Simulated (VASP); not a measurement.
Calculation: LDA (Ceperley-Alder, Perdew-Zunger), VASP's LDA PAW potentials (set 64) (plane waves; VASP 6.6.1).

VASP input:

**INCAR**
```
# general
SYSTEM            =  C
PREC              =  Accurate
ENCUT             =  520
LREAL             =  .FALSE.
LASPH             =  .TRUE.

# electronic loop
EDIFF             =  1E-7
NELM              =  100
ALGO              =  Normal

# smearing
ISMEAR            =  0
SIGMA             =  0.05

# ions
IBRION            =  6
NSW               =  1
ISIF              =  2
POTIM             =  0.015
NFREE             =  2

# output
LWAVE             =  .FALSE.
LCHARG            =  .FALSE.

# other
LPHON_DISPERSION  =  .TRUE.
```

### QPOINTS
```
k-points along high-symmetry lines
8
Line-mode
Cartesian
  0.000000   0.000000   0.000000 ! GAMMA
  0.204274   0.117938   0.000000 ! M

  0.204274   0.117938   0.000000 ! M
  0.136183   0.235875   0.000000 ! K

  0.136183   0.235875   0.000000 ! K
  0.000000   0.000000   0.000000 ! GAMMA

  0.000000   0.000000   0.000000 ! GAMMA
  0.000000   0.000000   0.075754 ! A

  0.000000   0.000000   0.075754 ! A
  0.204274   0.117938   0.075754 ! L

  0.204274   0.117938   0.075754 ! L
  0.136183   0.235875   0.075754 ! H

  0.136183   0.235875   0.075754 ! H
  0.000000   0.000000   0.075754 ! A

  0.204274   0.117938   0.075754 ! L
  0.204274   0.117938   0.000000 ! M

  0.136183   0.235875   0.075754 ! H
  0.136183   0.235875   0.000000 ! K
```

### POSCAR
```
C
1
    9.7907606456     0.0000000000     0.0000000000
   -4.8953803228     8.4790481496     0.0000000000
    0.0000000000     0.0000000000     6.6003321122
C
64
Direct
  0.0000000000   0.0000000000   0.2500000000
  0.0000000000   0.2500000000   0.2500000000
  0.0000000000   0.5000000000   0.2500000000
  0.0000000000   0.7500000000   0.2500000000
  0.2500000000   0.0000000000   0.2500000000
  0.2500000000   0.2500000000   0.2500000000
  0.2500000000   0.5000000000   0.2500000000
  0.2500000000   0.7500000000   0.2500000000
  0.5000000000   0.0000000000   0.2500000000
  0.5000000000   0.2500000000   0.2500000000
  0.5000000000   0.5000000000   0.2500000000
  0.5000000000   0.7500000000   0.2500000000
  0.7500000000   0.0000000000   0.2500000000
  0.7500000000   0.2500000000   0.2500000000
  0.7500000000   0.5000000000   0.2500000000
  0.7500000000   0.7500000000   0.2500000000
  0.0000000000   0.0000000000   0.7500000000
  0.0000000000   0.2500000000   0.7500000000
  0.0000000000   0.5000000000   0.7500000000
  0.0000000000   0.7500000000   0.7500000000
  0.2500000000   0.0000000000   0.7500000000
  0.2500000000   0.2500000000   0.7500000000
  0.2500000000   0.5000000000   0.7500000000
  0.2500000000   0.7500000000   0.7500000000
  0.5000000000   0.0000000000   0.7500000000
  0.5000000000   0.2500000000   0.7500000000
  0.5000000000   0.5000000000   0.7500000000
  0.5000000000   0.7500000000   0.7500000000
  0.7500000000   0.0000000000   0.7500000000
  0.7500000000   0.2500000000   0.7500000000
  0.7500000000   0.5000000000   0.7500000000
  0.7500000000   0.7500000000   0.7500000000
  0.0833332500   0.1666667500   0.2500000000
  0.0833332500   0.4166667500   0.2500000000
  0.0833332500   0.6666667500   0.2500000000
  0.0833332500   0.9166667500   0.2500000000
  0.3333332500   0.1666667500   0.2500000000
  0.3333332500   0.4166667500   0.2500000000
  0.3333332500   0.6666667500   0.2500000000
  0.3333332500   0.9166667500   0.2500000000
  0.5833332500   0.1666667500   0.2500000000
  0.5833332500   0.4166667500   0.2500000000
  0.5833332500   0.6666667500   0.2500000000
  0.5833332500   0.9166667500   0.2500000000
  0.8333332500   0.1666667500   0.2500000000
  0.8333332500   0.4166667500   0.2500000000
  0.8333332500   0.6666667500   0.2500000000
  0.8333332500   0.9166667500   0.2500000000
  0.1666667500   0.0833332500   0.7500000000
  0.1666667500   0.3333332500   0.7500000000
  0.1666667500   0.5833332500   0.7500000000
  0.1666667500   0.8333332500   0.7500000000
  0.4166667500   0.0833332500   0.7500000000
  0.4166667500   0.3333332500   0.7500000000
  0.4166667500   0.5833332500   0.7500000000
  0.4166667500   0.8333332500   0.7500000000
  0.6666667500   0.0833332500   0.7500000000
  0.6666667500   0.3333332500   0.7500000000
  0.6666667500   0.5833332500   0.7500000000
  0.6666667500   0.8333332500   0.7500000000
  0.9166667500   0.0833332500   0.7500000000
  0.9166667500   0.3333332500   0.7500000000
  0.9166667500   0.5833332500   0.7500000000
  0.9166667500   0.8333332500   0.7500000000
```

KPOINTS:
```
Automatic mesh
0
Gamma
2 2 3
0 0 0
```

POTCAR, in this order: C (LDA.64 set). Program: vasp_std.

The resulting files:

File OSZICAR:
```
...
DAV:   3    -0.690291565510E+03   -0.10750E+03   -0.10627E+03  1464   0.816E+01
DAV:   4    -0.692848631908E+03   -0.25571E+01   -0.25487E+01  1584   0.134E+01
DAV:   5    -0.692928666735E+03   -0.80035E-01   -0.80003E-01  1616   0.225E+00    0.376E+01
DAV:   6    -0.657967991667E+03    0.34961E+02   -0.38006E+01  1392   0.124E+01    0.214E+01
DAV:   7    -0.647233943948E+03    0.10734E+02   -0.39937E+01  1392   0.127E+01    0.554E+00
DAV:   8    -0.647226376818E+03    0.75671E-02   -0.11900E+00  1392   0.237E+00    0.564E-01
DAV:   9    -0.647217728344E+03    0.86485E-02   -0.52296E-02  1464   0.495E-01    0.230E-01
DAV:  10    -0.647217965979E+03   -0.23763E-03   -0.17126E-03  1607   0.975E-02    0.149E-01
DAV:  11    -0.647217812611E+03    0.15337E-03   -0.52054E-04  1432   0.475E-02    0.119E-02
DAV:  12    -0.647217814734E+03   -0.21232E-05   -0.13944E-05  1512   0.901E-03    0.515E-03
DAV:  13    -0.647217814855E+03   -0.12117E-06   -0.77494E-07  1464   0.195E-03    0.315E-03
DAV:  14    -0.647217814801E+03    0.54191E-07   -0.18378E-07   800   0.956E-04
   1 F= -.64721781E+03 E0= -.64721781E+03  d E =-.656712E-19
 Found     4 degrees of freedom:
       N       E                     dE             d eps       ncg     rms          rms(c)
DAV:   1    -0.647210800194E+03    0.70147E-02   -0.55866E-01  2712   0.198E+00    0.189E-01
DAV:   2    -0.647210802458E+03   -0.22636E-05   -0.89032E-03  2888   0.238E-01    0.111E-01
DAV:   3    -0.647210557040E+03    0.24542E-03   -0.11620E-03  2912   0.913E-02    0.424E-02
DAV:   4    -0.647210544478E+03    0.12563E-04   -0.22316E-04  2952   0.366E-02    0.248E-02
DAV:   5    -0.647210543013E+03    0.14647E-05   -0.25360E-05  2760   0.133E-02    0.695E-03
DAV:   6    -0.647210542410E+03    0.60311E-06   -0.49579E-06  2872   0.592E-03    0.368E-03
DAV:   7    -0.647210542410E+03   -0.26921E-09   -0.40509E-07  2520   0.152E-03
   2 F= -.64721054E+03 E0= -.64721054E+03  d E =-.127466E-17
       N       E                     dE             d eps       ncg     rms          rms(c)
DAV:   1    -0.647212977712E+03   -0.24353E-02   -0.14029E+00  2669   0.270E+00    0.385E-01
DAV:   2    -0.647211450222E+03    0.15275E-02   -0.24725E-02  2848   0.394E-01    0.215E-01
DAV:   3    -0.647210595108E+03    0.85511E-03   -0.48564E-03  2912   0.180E-01    0.767E-02
DAV:   4    -0.647210548677E+03    0.46431E-04   -0.86963E-04  2976   0.743E-02    0.461E-02
DAV:   5    -0.647210546612E+03    0.20653E-05   -0.98185E-05  2744   0.269E-02    0.114E-02
DAV:   6    -0.647210544482E+03    0.21294E-05   -0.16467E-05  2840   0.105E-02    0.640E-03
DAV:   7    -0.647210544437E+03    0.45231E-07   -0.16877E-06  3056   0.301E-03    0.118E-03
DAV:   8    -0.647210544425E+03    0.12231E-07   -0.16836E-07  1728   0.116E-03
   3 F= -.64721054E+03 E0= -.64721054E+03  d E =-.241945E-17
       N       E                     dE             d eps       ncg     rms          rms(c)
DAV:   1    -0.647216864954E+03   -0.63205E-02   -0.10480E+00  1332   0.247E+00    0.208E-01
DAV:   2    -0.647217107440E+03   -0.24249E-03   -0.13254E-02  1472   0.287E-01    0.129E-01
DAV:   3    -0.647216202856E+03    0.90458E-03   -0.15082E-03  1448   0.110E-01    0.161E-02
DAV:   4    -0.647216191742E+03    0.11114E-04   -0.31945E-04  1464   0.414E-02    0.104E-02
DAV:   5    -0.647216165124E+03    0.26618E-04   -0.20829E-05  1511   0.123E-02    0.323E-03
DAV:   6    -0.647216155059E+03    0.10065E-04   -0.76198E-06  1472   0.741E-03    0.900E-04
DAV:   7    -0.647216154262E+03    0.79687E-06   -0.73054E-07  1462   0.253E-03    0.427E-04
DAV:   8    -0.647216153985E+03    0.27713E-06   -0.14033E-07   888   0.143E-03    0.184E-04
DAV:   9    -0.647216153988E+03   -0.28886E-08   -0.11468E-07   800   0.117E-03
   4 F= -.64721615E+03 E0= -.64721615E+03  d E =-.290212E-17
       N       E                     dE             d eps       ncg     rms          rms(c)
DAV:   1    -0.647216122674E+03    0.31311E-04   -0.19562E+00  1344   0.314E+00    0.268E-01
DAV:   2    -0.647216477120E+03   -0.35445E-03   -0.14179E-02  1448   0.297E-01    0.166E-01
DAV:   3    -0.647216137695E+03    0.33942E-03   -0.11340E-03  1464   0.893E-02    0.251E-02
DAV:   4    -0.647216154275E+03   -0.16580E-04   -0.25409E-04  1440   0.312E-02    0.130E-02
DAV:   5    -0.647216154046E+03    0.22971E-06   -0.72867E-06  1608   0.614E-03    0.505E-03
DAV:   6    -0.647216154116E+03   -0.70868E-07   -0.72396E-07  1424   0.203E-03
   5 F= -.64721615E+03 E0= -.64721615E+03  d E =-.245016E-17
       N       E                     dE             d eps       ncg     rms          rms(c)
DAV:   1    -0.647210577678E+03    0.55764E-02   -0.10467E+00  2659   0.264E+00    0.223E-01
DAV:   2    -0.647210962451E+03   -0.38477E-03   -0.14281E-02  2880   0.312E-01    0.136E-01
DAV:   3    -0.647210579994E+03    0.38246E-03   -0.15120E-03  2968   0.109E-01    0.505E-02
DAV:   4    -0.647210550213E+03    0.29780E-04   -0.31220E-04  2920   0.434E-02    0.281E-02
DAV:   5    -0.647210541010E+03    0.92034E-05   -0.43328E-05  2888   0.174E-02    0.852E-03
DAV:   6    -0.647210539743E+03    0.12673E-05   -0.92037E-06  2928   0.782E-03    0.396E-03
DAV:   7    -0.647210539314E+03    0.42853E-06   -0.11968E-06  2904   0.281E-03    0.903E-04
DAV:   8    -0.647210539269E+03    0.45176E-07   -0.22781E-07  1888   0.120E-03
   6 F= -.64721054E+03 E0= -.64721054E+03  d E =-.256685E-17
       N       E                     dE             d eps       ncg     rms          rms(c)
DAV:   1    -0.647212463917E+03   -0.19246E-02   -0.16813E+00  2630   0.315E+00    0.382E-01
DAV:   2    -0.647211503799E+03    0.96012E-03   -0.29306E-02  2856   0.440E-01    0.218E-01
DAV:   3    -0.647210590427E+03    0.91337E-03   -0.49121E-03  2928   0.184E-01    0.801E-02
DAV:   4    -0.647210543304E+03    0.47123E-04   -0.88047E-04  2968   0.745E-02    0.483E-02
DAV:   5    -0.647210539229E+03    0.40754E-05   -0.10427E-04  2736   0.273E-02    0.122E-02
DAV:   6    -0.647210537120E+03    0.21096E-05   -0.17331E-05  2848   0.108E-02    0.697E-03
DAV:   7    -0.647210537044E+03    0.75794E-07   -0.16733E-06  3088   0.303E-03    0.137E-03
DAV:   8    -0.647210537029E+03    0.14763E-07   -0.18272E-07  1776   0.120E-03
   7 F= -.64721054E+03 E0= -.64721054E+03  d E =-.228554E-17
       N       E                     dE             d eps       ncg     rms          rms(c)
DAV:   1    -0.647215804449E+03   -0.52674E-02   -0.10512E+00  1297   0.248E+00    0.208E-01
DAV:   2    -0.647216433426E+03   -0.62898E-03   -0.13346E-02  1464   0.289E-01    0.128E-01
DAV:   3    -0.647216111560E+03    0.32187E-03   -0.15461E-03  1463   0.112E-01    0.162E-02
DAV:   4    -0.647216141233E+03   -0.29672E-04   -0.32896E-04  1464   0.423E-02    0.107E-02
DAV:   5    -0.647216151987E+03   -0.10754E-04   -0.21663E-05  1488   0.128E-02    0.337E-03
DAV:   6    -0.647216159391E+03   -0.74035E-05   -0.84172E-06  1504   0.787E-03    0.892E-04
DAV:   7    -0.647216159854E+03   -0.46380E-06   -0.84356E-07  1480   0.299E-03    0.411E-04
DAV:   8    -0.647216159901E+03   -0.46253E-07   -0.25370E-07  1080   0.172E-03
   8 F= -.64721616E+03 E0= -.64721616E+03  d E =-.262375E-17
       N       E                     dE             d eps       ncg     rms          rms(c)
DAV:   1    -0.647216160311E+03   -0.45686E-06   -0.19696E+00  1320   0.324E+00    0.266E-01
DAV:   2    -0.647216507197E+03   -0.34689E-03   -0.14605E-02  1456   0.301E-01    0.165E-01
DAV:   3    -0.647216141622E+03    0.36557E-03   -0.11711E-03  1488   0.916E-02    0.252E-02
DAV:   4    -0.647216159728E+03   -0.18106E-04   -0.27347E-04  1432   0.325E-02    0.132E-02
DAV:   5    -0.647216159528E+03    0.19997E-06   -0.76102E-06  1568   0.640E-03    0.542E-03
DAV:   6    -0.647216159599E+03   -0.70500E-07   -0.73838E-07  1408   0.211E-03
   9 F= -.64721616E+03 E0= -.64721616E+03  d E =-.252113E-17
```

**OUTCAR**
```
------------------------ aborting loop because EDIFF is reached ----------------------------------------
  FORCE on cell =-STRESS in cart. coord.  units (eV):
  Direction    XX          YY          ZZ          XY          YZ          ZX
  --------------------------------------------------------------------------------------
  Total       -0.5701776     -0.5701777     -0.3522190      0.0000000      0.0000000     -0.0000000
  in kB       -1.6672143     -1.6672146     -1.0298977      0.0000000      0.0000000     -0.0000000
  external PRESSURE =      -1.4547755 kB  Pullay stress =       0.0000000 kB
  volume of cell :      547.94
      direct lattice vectors                 reciprocal lattice vectors
     9.790760646  0.000000000  0.000000000     0.102137110  0.058968883  0.000000000
    -4.895380323  8.479048150  0.000000000     0.000000000  0.117937766  0.000000000
     0.000000000  0.000000000  6.600332112     0.000000000  0.000000000  0.151507528
 POSITION                                       TOTAL-FORCE (eV/Angst)
 -----------------------------------------------------------------------------------
      0.00000      0.00000      1.65008         0.000000      0.001458     -0.093044
     -1.22385      2.11976      1.65008         0.001263     -0.000729     -0.093044
     -2.44769      4.23952      1.65008         0.000003      0.000001      0.007165
     -3.67154      6.35929      1.65008         0.000002      0.000002      0.007165
      2.44769      0.00000      1.65008         0.000042     -0.000024     -0.006386
      1.22385      2.11976      1.65008        -0.001263     -0.000729     -0.093044
      0.00000      4.23952      1.65008        -0.000000      0.000049     -0.006386
     -1.22385      6.35929      1.65008        -0.000027     -0.000016      0.000180
      4.89538      0.00000      1.65008        -0.000000      0.000031      0.000180
      3.67154      2.11976      1.65008        -0.000001     -0.000003      0.007165
      2.44769      4.23952      1.65008        -0.000003      0.000001      0.007165
      1.22385      6.35929      1.65008         0.000027     -0.000016      0.000180
      7.34307      0.00000      1.65008        -0.000042     -0.000024     -0.006386
      6.11923      2.11976      1.65008         0.000001     -0.000003      0.007165
      4.89538      4.23952      1.65008        -0.000000     -0.000000     -0.002652
      3.67154      6.35929      1.65008        -0.000002      0.000002      0.007165
      0.00000      0.00000      4.95025        -0.000000     -0.000019     -0.001518
     -1.22385      2.11976      4.95025        -0.000017      0.000010     -0.001518
     -2.44769      4.23952      4.95025         0.000000      0.000004     -0.000019
     -3.67154      6.35929      4.95025         0.000004     -0.000002     -0.000019
      2.44769      0.00000      4.95025        -0.000004      0.000002      0.000329
      1.22385      2.11976      4.95025         0.000017      0.000010     -0.001518
      0.00000      4.23952      4.95025         0.000000     -0.000004      0.000329
     -1.22385      6.35929      4.95025        -0.000002     -0.000001      0.000029
      4.89538      0.00000      4.95025         0.000000      0.000002      0.000029
      3.67154      2.11976      4.95025         0.000003     -0.000003     -0.000019
      2.44769      4.23952      4.95025        -0.000000      0.000004     -0.000019
      1.22385      6.35929      4.95025         0.000002     -0.000001      0.000029
      7.34307      0.00000      4.95025         0.000004      0.000002      0.000329
      6.11923      2.11976      4.95025        -0.000003     -0.000003     -0.000019
      4.89538      4.23952      4.95025        -0.000000     -0.000000     -0.000101
      3.67154      6.35929      4.95025        -0.000004     -0.000002     -0.000019
     -0.00000      1.41318      1.63508        -0.000000     -0.000000      0.220595
     -1.22385      3.53294      1.65008        -0.000089     -0.000029      0.007788
     -2.44769      5.65270      1.65008         0.000003      0.000002      0.000151
     -3.67154      7.77246      1.65008        -0.000070     -0.000063      0.007788
      2.44769      1.41318      1.65008         0.000020      0.000092      0.007788
      1.22384      3.53294      1.65008         0.000089     -0.000029      0.007788
     -0.00000      5.65270      1.65008        -0.000000     -0.000052     -0.000841
     -1.22385      7.77246      1.65008        -0.000045      0.000026     -0.000841
      4.89538      1.41318      1.65008         0.000000     -0.000003      0.000151
      3.67153      3.53294      1.65008        -0.000001     -0.000001     -0.000840
      2.44769      5.65270      1.65008        -0.000003      0.000002      0.000151
      1.22384      7.77246      1.65008         0.000045      0.000026     -0.000841
      7.34307      1.41318      1.65008        -0.000020      0.000092      0.007788
      6.11922      3.53294      1.65008         0.000001     -0.000001     -0.000840
      4.89538      5.65270      1.65008         0.000000      0.000002     -0.000840
      3.67153      7.77246      1.65008         0.000070     -0.000063      0.007788
      1.22385      0.70659      4.95025         0.000007     -0.000004     -0.000369
      0.00000      2.82635      4.95025        -0.000000      0.000008     -0.000369
     -1.22384      4.94611      4.95025        -0.000007     -0.000001     -0.000096
     -2.44769      7.06587      4.95025        -0.000004     -0.000006     -0.000096
      3.67154      0.70659      4.95025         0.000003      0.000006     -0.000096
      2.44769      2.82635      4.95025        -0.000010     -0.000006      0.000026
      1.22385      4.94611      4.95025         0.000007     -0.000001     -0.000096
      0.00000      7.06587      4.95025        -0.000000      0.000000     -0.000120
      6.11923      0.70659      4.95025        -0.000003      0.000006     -0.000096
      4.89538      2.82635      4.95025        -0.000000     -0.000002      0.000032
      3.67154      4.94611      4.95025        -0.000002      0.000001      0.000032
      2.44769      7.06587      4.95025         0.000004     -0.000006     -0.000096
      8.56692      0.70659      4.95025        -0.000007     -0.000004     -0.000369
      7.34307      2.82635      4.95025         0.000010     -0.000006      0.000026
      6.11923      4.94611      4.95025         0.000002      0.000001      0.000032
      4.89538      7.06587      4.95025         0.000000      0.000011      0.000026
 -----------------------------------------------------------------------------------
    total drift:                                0.000000     -0.000000     -0.000718
  FREE ENERGIE OF THE ION-ELECTRON SYSTEM (eV)
  ---------------------------------------------------
  free  energy   TOTEN  =      -647.2161595989 eV

  energy  without entropy=     -647.2161595989  energy(sigma->0) =     -647.21615960
```
(Selected blocks of OUTCAR.)

The cell is a 4×4×1 supercell of AB-stacked graphite. The OUTCAR blocks are from the last finite displacement, with one atom moved by 0.015 Å along −z, so the forces aren't those of the POSCAR geometry.
